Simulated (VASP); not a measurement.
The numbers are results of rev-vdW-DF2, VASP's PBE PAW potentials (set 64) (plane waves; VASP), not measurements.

Input for VASP

KPOINTS:
```
Automatic mesh
0
Gamma
6 6 4
0 0 0
```

POSCAR:
```
SnS2
1
    1.8299694532    -3.1696003476     0.0000000000
    1.8299694532     3.1696003476    -0.0000000000
    0.0000000000     0.0000000000     5.9088544516
Sn S
1 2
Direct
  1.0000000000   0.0000000000   1.0000000000
  0.3333330000   0.6666670000   0.2487271825
  0.6666670000   0.3333330000   0.7512728175
```

**INCAR**
```
# general
SYSTEM   = SnS2
PREC     = Accurate
ENCUT    = 520
LREAL    = .FALSE.
LASPH    = .TRUE.

# electronic loop
EDIFF    = 1E-6
NELM     = 100
ALGO     = Normal
LMAXMIX  = 4

# smearing
ISMEAR   = 0
SIGMA    = 0.05

# functional
GGA      = MK
LUSE_VDW = .TRUE.
AGGAC    = 0.0
PARAM1   = 0.1234568
PARAM2   = 0.7114
ZAB_VDW  = -1.8867

# ions
IBRION   = 2
NSW      = 60
ISIF     = 3
EDIFFG   = -0.02

# output
LWAVE    = .FALSE.
LCHARG   = .FALSE.
```

POTCAR, in this order: Sn_d S (PBE.64 set). Program: vasp_std.

Output

**OUTCAR**
```
 ion  position               nearest neighbor table
   1  0.000  0.000  0.000-   2 2.57   3 2.57   3 2.57   2 2.57   3 2.57   2 2.57
   2  0.333  0.667  0.249-   1 2.57   1 2.57   1 2.57
   3  0.667  0.333  0.751-   1 2.57   1 2.57   1 2.57
  LATTYP: Found a hexagonal cell.
 ALAT       =     3.6599391475
 C/A-ratio  =     1.6144679497
 Subroutine PRICEL returns:
 Original cell was already a primitive cell.
 Subroutine GETGRP returns: Found 12 space group operations
The static configuration has the point symmetry D_3d.
The dynamic configuration has the point symmetry D_3d.
 Subroutine INISYM returns: Found 12 space group operations
 Subroutine IBZKPT returns following result:
 Found     24 irreducible k-points:

 Following reciprocal coordinates:
            Coordinates               Weight
  0.000000  0.000000  0.000000      1.000000
  0.166667  0.000000  0.000000      6.000000
  0.333333  0.000000  0.000000      6.000000
  0.500000  0.000000  0.000000      3.000000
  0.166667  0.166667  0.000000      6.000000
  0.333333  0.166667  0.000000     12.000000
  0.333333  0.333333  0.000000      2.000000
  0.000000  0.000000  0.250000      2.000000
  0.166667  0.000000  0.250000      6.000000
  0.000000  0.166667  0.250000      6.000000
  0.333333  0.000000  0.250000      6.000000
  0.000000  0.333333  0.250000      6.000000
  0.500000  0.000000  0.250000      6.000000
  0.166667  0.166667  0.250000     12.000000
  0.333333  0.166667  0.250000     12.000000
 -0.166667  0.500000  0.250000     12.000000
  0.333333  0.333333  0.250000      4.000000
  0.000000  0.000000  0.500000      1.000000
  0.166667  0.000000  0.500000      6.000000
  0.333333  0.000000  0.500000      6.000000
  0.500000  0.000000  0.500000      3.000000
  0.166667  0.166667  0.500000      6.000000
  0.333333  0.166667  0.500000     12.000000
  0.333333  0.333333  0.500000      2.000000
   k-points           NKPTS =     24   k-points in BZ     NKDIM =     24   number of bands    NBANDS=     17
   number of dos      NEDOS =    301   number of ions     NIONS =      3
   total plane-waves  NPLWV =  37632
   dimension x,y,z NGX =    28 NGY =   28 NGZ =   48
   dimension x,y,z NGXF=    56 NGYF=   56 NGZF=   96
   ions per type =               1   2
   PREC   = accura    normal or accurate (medium, high low for compatibility)
   ISTART =      0    job   : 0-new  1-cont  2-samecut
   ICHARG =      2    charge: 1-file 2-atom 10-const
   ISPIN  =      1    spin polarized calculation?
   LNONCOLLINEAR =      F non collinear calculations
   LSORBIT =      F    spin-orbit coupling
   INIWAV =      1    electr: 0-lowe 1-rand  2-diag
   ENCUT  =  520.0 eV  38.22 Ry    6.18 a.u.   6.81  6.81 10.99*2*pi/ulx,y,z
   NELM   =    100;   NELMIN=  2; NELMDL= -5     # of ELM steps
   EDIFF  = 0.1E-05   stopping-criterion for ELM
   LREAL  =      F    real-space projection
   NLSPLINE    = F    spline interpolate recip. space projectors
   LMAXMIX     =    4 max onsite mixed and CHGCAR
   VOSKOWN=      0    Vosko Wilk Nusair interpolation
   EDIFFG = -.2E-01   stopping-criterion for IOM
   NSW    =     60    number of steps for IOM
   NBLOCK =      1;   KBLOCK =     60    inner block; outer block
   IBRION =      2    ionic relax: 0-MD 1-quasi-New 2-CG
   NFREE  =      1    steps in history (QN), initial steepest desc. (CG)
   ISIF   =      3    stress and relaxation
   ISYM   =      2    0-nonsym 1-usesym 2-fastsym
   TEIN   =    0.0    initial temperature
   TEBEG  =    0.0;   TEEND  =   0.0 temperature during run
   SMASS  =  -3.00    Nose mass-parameter (am)
   PSTRESS=    0.0 pullay stress
   NELECT =      26.0000    total number of electrons
   EFERMI =   0.00;   METHOD = LEGACY
...
```

OSZICAR:
```
...
DAV:   4    -0.828075103927E+01   -0.77613E+00   -0.77498E+00  1010   0.241E+01
DAV:   5    -0.830029589762E+01   -0.19545E-01   -0.19542E-01  1313   0.392E+00    0.835E+00
DAV:   6    -0.782357290517E+01    0.47672E+00   -0.12278E+00  1209   0.124E+01    0.614E+00
DAV:   7    -0.780101647663E+01    0.22556E-01   -0.28379E-01  1042   0.360E+00    0.208E+00
DAV:   8    -0.780014088444E+01    0.87559E-03   -0.25009E-02  1080   0.170E+00    0.683E-01
DAV:   9    -0.780030587955E+01   -0.16500E-03   -0.22114E-03  1006   0.408E-01    0.143E-01
DAV:  10    -0.780027762483E+01    0.28255E-04   -0.35307E-04  1180   0.163E-01    0.809E-02
DAV:  11    -0.780030306707E+01   -0.25442E-04   -0.46875E-05   996   0.498E-02    0.120E-02
DAV:  12    -0.780030367516E+01   -0.60809E-06   -0.31345E-06  1052   0.152E-02
   1 F= -.78003037E+01 E0= -.78003037E+01  d E =-.780030E+01
       N       E                     dE             d eps       ncg     rms          rms(c)
DAV:   1    -0.800722332219E+01   -0.20692E+00   -0.54685E+00  1068   0.393E+01    0.283E+00
DAV:   2    -0.784957943381E+01    0.15764E+00   -0.32102E-01  1045   0.940E+00    0.124E+00
DAV:   3    -0.780381591213E+01    0.45764E-01   -0.13859E-01  1044   0.587E+00    0.274E-01
DAV:   4    -0.780271859733E+01    0.10973E-02   -0.64687E-03   897   0.792E-01    0.135E-01
DAV:   5    -0.780210614182E+01    0.61246E-03   -0.56080E-04  1280   0.263E-01    0.565E-02
DAV:   6    -0.780205639052E+01    0.49751E-04   -0.71839E-05   992   0.117E-01    0.114E-02
DAV:   7    -0.780205465914E+01    0.17314E-05   -0.91973E-06  1144   0.453E-02    0.487E-03
DAV:   8    -0.780205527422E+01   -0.61508E-06   -0.87904E-07   503   0.923E-03
   2 F= -.78020553E+01 E0= -.78020553E+01  d E =-.175160E-02
       N       E                     dE             d eps       ncg     rms          rms(c)
DAV:   1    -0.785567367271E+01   -0.53619E-01   -0.12024E+00  1058   0.172E+01    0.140E+00
DAV:   2    -0.781883806242E+01    0.36836E-01   -0.75301E-02  1046   0.470E+00    0.590E-01
DAV:   3    -0.780878454947E+01    0.10054E-01   -0.29585E-02  1057   0.277E+00    0.143E-01
DAV:   4    -0.780852676496E+01    0.25778E-03   -0.14064E-03   976   0.369E-01    0.763E-02
DAV:   5    -0.780841249619E+01    0.11427E-03   -0.13856E-04  1288   0.136E-01    0.308E-02
DAV:   6    -0.780840776573E+01    0.47305E-05   -0.15398E-05   963   0.512E-02    0.618E-03
DAV:   7    -0.780840803175E+01   -0.26602E-06   -0.18329E-06   644   0.212E-02
   3 F= -.78084080E+01 E0= -.78084080E+01  d E =-.810436E-02
       N       E                     dE             d eps       ncg     rms          rms(c)
DAV:   1    -0.780842664664E+01   -0.18881E-04   -0.58138E-04  1063   0.390E-01    0.296E-02
DAV:   2    -0.780840878923E+01    0.17857E-04   -0.35174E-05  1053   0.101E-01    0.126E-02
DAV:   3    -0.780840408728E+01    0.47019E-05   -0.14464E-05  1035   0.609E-02    0.310E-03
DAV:   4    -0.780840430370E+01   -0.21642E-06   -0.59027E-07   464   0.817E-03
   4 F= -.78084043E+01 E0= -.78084043E+01  d E =-.810063E-02
       N       E                     dE             d eps       ncg     rms          rms(c)
DAV:   1    -0.780891527049E+01   -0.51118E-03   -0.16746E-02   830   0.100E+00    0.113E-01
DAV:   2    -0.780869133561E+01    0.22393E-03   -0.11564E-03   981   0.458E-01    0.617E-02
DAV:   3    -0.780859622571E+01    0.95110E-04   -0.18821E-04  1041   0.157E-01    0.318E-02
DAV:   4    -0.780858321660E+01    0.13009E-04   -0.41397E-05  1169   0.701E-02    0.113E-02
DAV:   5    -0.780858297355E+01    0.24305E-06   -0.58711E-06   880   0.208E-02
   5 F= -.78085830E+01 E0= -.78085830E+01  d E =-.178670E-03
       N       E                     dE             d eps       ncg     rms          rms(c)
DAV:   1    -0.781161576645E+01   -0.30325E-02   -0.14171E-01   830   0.292E+00    0.330E-01
DAV:   2    -0.780973347445E+01    0.18823E-02   -0.97629E-03   978   0.126E+00    0.180E-01
DAV:   3    -0.780892692225E+01    0.80655E-03   -0.15708E-03  1035   0.450E-01    0.927E-02
DAV:   4    -0.780881397583E+01    0.11295E-03   -0.34616E-04  1183   0.203E-01    0.333E-02
DAV:   5    -0.780881052845E+01    0.34474E-05   -0.45705E-05  1193   0.590E-02    0.177E-02
DAV:   6    -0.780881034595E+01    0.18251E-06   -0.75160E-06   987   0.241E-02
   6 F= -.78088103E+01 E0= -.78088103E+01  d E =-.406042E-03
       N       E                     dE             d eps       ncg     rms          rms(c)
DAV:   1    -0.780905489079E+01   -0.24436E-03   -0.16556E-02   820   0.105E+00    0.816E-02
DAV:   2    -0.780900963166E+01    0.45259E-04   -0.10047E-03   859   0.321E-01    0.426E-02
DAV:   3    -0.780897559402E+01    0.34038E-04   -0.61433E-05  1032   0.110E-01    0.217E-02
DAV:   4    -0.780896694976E+01    0.86443E-05   -0.29140E-05  1146   0.687E-02    0.793E-03
DAV:   5    -0.780896734873E+01   -0.39897E-06   -0.46606E-06   881   0.187E-02
   7 F= -.78089673E+01 E0= -.78089673E+01  d E =-.157003E-03
       N       E                     dE             d eps       ncg     rms          rms(c)
DAV:   1    -0.781005019026E+01   -0.10832E-02   -0.14997E-01   820   0.315E+00    0.246E-01
DAV:   2    -0.780964693403E+01    0.40326E-03   -0.90474E-03   855   0.955E-01    0.125E-01
DAV:   3    -0.780933688410E+01    0.31005E-03   -0.56603E-04  1029   0.333E-01    0.627E-02
DAV:   4    -0.780925962598E+01    0.77258E-04   -0.25128E-04  1155   0.200E-01    0.246E-02
DAV:   5    -0.780925970824E+01   -0.82258E-07   -0.39172E-05   962   0.545E-02    0.122E-02
DAV:   6    -0.780925955917E+01    0.14907E-06   -0.23700E-06   806   0.163E-02
   8 F= -.78092596E+01 E0= -.78092596E+01  d E =-.449213E-03
       N       E                     dE             d eps       ncg     rms          rms(c)
DAV:   1    -0.781221743763E+01   -0.29577E-02   -0.60034E-01   820   0.628E+00    0.486E-01
DAV:   2    -0.781056946148E+01    0.16480E-02   -0.36211E-02   854   0.188E+00    0.248E-01
DAV:   3    -0.780931618551E+01    0.12533E-02   -0.22952E-03  1031   0.672E-01    0.123E-01
DAV:   4    -0.780902284679E+01    0.29334E-03   -0.96361E-04  1151   0.385E-01    0.512E-02
DAV:   5    -0.780901872721E+01    0.41196E-05   -0.14048E-04   961   0.104E-01    0.248E-02
DAV:   6    -0.780901757983E+01    0.11474E-05   -0.10516E-05  1148   0.333E-02    0.720E-03
DAV:   7    -0.780901776351E+01   -0.18368E-06   -0.11319E-06   538   0.142E-02
   9 F= -.78090178E+01 E0= -.78090178E+01  d E =-.207418E-03
       N       E                     dE             d eps       ncg     rms          rms(c)
DAV:   1    -0.781086761290E+01   -0.18500E-02   -0.30557E-01   820   0.454E+00    0.365E-01
DAV:   2    -0.781011571039E+01    0.75190E-03   -0.18508E-02   855   0.136E+00    0.185E-01
DAV:   3    -0.780950416177E+01    0.61155E-03   -0.10808E-03  1039   0.454E-01    0.955E-02
DAV:   4    -0.780931352131E+01    0.19064E-03   -0.56922E-04  1157   0.305E-01    0.312E-02
DAV:   5    -0.780930966172E+01    0.38596E-05   -0.88851E-05   936   0.823E-02    0.177E-02
DAV:   6    -0.780930801930E+01    0.16424E-05   -0.45608E-06  1067   0.233E-02    0.718E-03
DAV:   7    -0.780930780769E+01    0.21160E-06   -0.67534E-07   500   0.865E-03
  10 F= -.78093078E+01 E0= -.78093078E+01  d E =-.497462E-03
       N       E                     dE             d eps       ncg     rms          rms(c)
DAV:   1    -0.780991690640E+01   -0.60889E-03   -0.19346E-02  1016   0.189E+00    0.130E-01
DAV:   2    -0.780951014151E+01    0.40676E-03   -0.11413E-03  1022   0.522E-01    0.677E-02
DAV:   3    -0.780938692249E+01    0.12322E-03   -0.33990E-04  1029   0.283E-01    0.189E-02
DAV:   4    -0.780938500520E+01    0.19173E-05   -0.22726E-05  1175   0.431E-02    0.110E-02
DAV:   5    -0.780938469215E+01    0.31305E-06   -0.10421E-06   525   0.150E-02
  11 F= -.78093847E+01 E0= -.78093847E+01  d E =-.768845E-04
```

**OUTCAR**
```
------------------------ aborting loop because EDIFF is reached ----------------------------------------
  FORCE on cell =-STRESS in cart. coord.  units (eV):
  Direction    XX          YY          ZZ          XY          YZ          ZX
  --------------------------------------------------------------------------------------
  Total       -0.0464697     -0.0464697     -0.0567538      0.0000000      0.0000000      0.0000000
  in kB       -1.0747266     -1.0747268     -1.3125712      0.0000000      0.0000000      0.0000000
  external PRESSURE =      -1.1540082 kB  Pullay stress =       0.0000000 kB
  volume of cell :       69.28
      direct lattice vectors                 reciprocal lattice vectors
     1.845193722 -3.195969561  0.000000000     0.270974258 -0.156447047 -0.000000000
     1.845193722  3.195969561 -0.000000000     0.270974258  0.156447047  0.000000000
     0.000000000 -0.000000000  5.873645010     0.000000000  0.000000000  0.170252032
  FREE ENERGIE OF THE ION-ELECTRON SYSTEM (eV)
  ---------------------------------------------------
  free  energy   TOTEN  =        -7.8093846922 eV

  energy  without entropy=       -7.8093846921  energy(sigma->0) =       -7.80938469

 reached required accuracy - stopping structural energy minimisation
```
(Selected blocks of OUTCAR.)

**CONTCAR**
```
SnS2
   1.00000000000000
     1.8451937216138625   -3.1959695609731860    0.0000000000000000
     1.8451937216138625    3.1959695609731860   -0.0000000000000000
     0.0000000000000000   -0.0000000000000002    5.8736450099331936
  Sn              S
     1     2
Direct
     1.0000000000000000    0.0000000000000000    0.0000000000000000
     0.3333330000000032    0.6666669999999968    0.2524743180224949
     0.6666669999999968    0.3333330000000032    0.7475256819775054
```

The compound is SnS2 in the 1T layered structure. This run relaxes it. Symmetry was kept, so distortions that lower it aren't found.
